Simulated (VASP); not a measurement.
Level of theory: PBE GGA, VASP's PBE PAW potentials (set 64) (plane waves; VASP).

VASP ran on this input.

### KPOINTS
```
kpoints
0
G
 5 5 4
```

**POSCAR**
```
PbO
1.0
  4.0717770000   0.0000000000   0.0000000000
  0.0000000000   4.0539320000   0.0000000000
  0.0000000000   0.0000000000   5.1551910000
Pb O
2 2
Cartesian
  2.0358885000   0.0000000000   3.9437211150
  0.0000000000   2.0269660000   1.2114698850
  2.0358885000   2.0269660000   0.0000000000
  0.0284087881   0.0000000000   0.0000000000
```

**INCAR**
```
PREC = Accurate
SYSTEM = PbO
LREAL = Auto   # projection in real space or not
EDIFF = 1E-6
ALGO = Normal
NELM = 100   # most electronic steps
LASPH = .TRUE.   # aspherical one-centre terms
LMAXMIX = 4
ENCUT = 520   # plane-wave cut-off (eV)
GGA = PE   # PBE
ISMEAR = 0   # Gaussian
ISIF = 2
LWAVE = .FALSE.
SIGMA = 0.05
LCHARG = .FALSE.
```

POTCAR, in this order: Pb_d O (PBE.64 set). Program: vasp_std.

### Question
What will the output report for the number of irreducible k-points (NKPTS), number of bands (NBANDS), largest plane-wave count, number of space-group operations, FFT grid (NGX, NGY, NGZ)?

### Answer

* **number of irreducible k-points (NKPTS)**: 33
* **number of bands (NBANDS)**: 24
* **largest plane-wave count**: 2323
* **number of space-group operations**: 2
* **FFT grid (NGX, NGY, NGZ)**: 30 × 30 × 40

The compound is PbO in a distorted litharge structure: a and b differ slightly and one O atom is displaced along a, which lowers the symmetry to Pm. The cell was not relaxed at this level. The run is one of a series of settings (LREAL = Auto against the base run), some of them coarse on purpose.
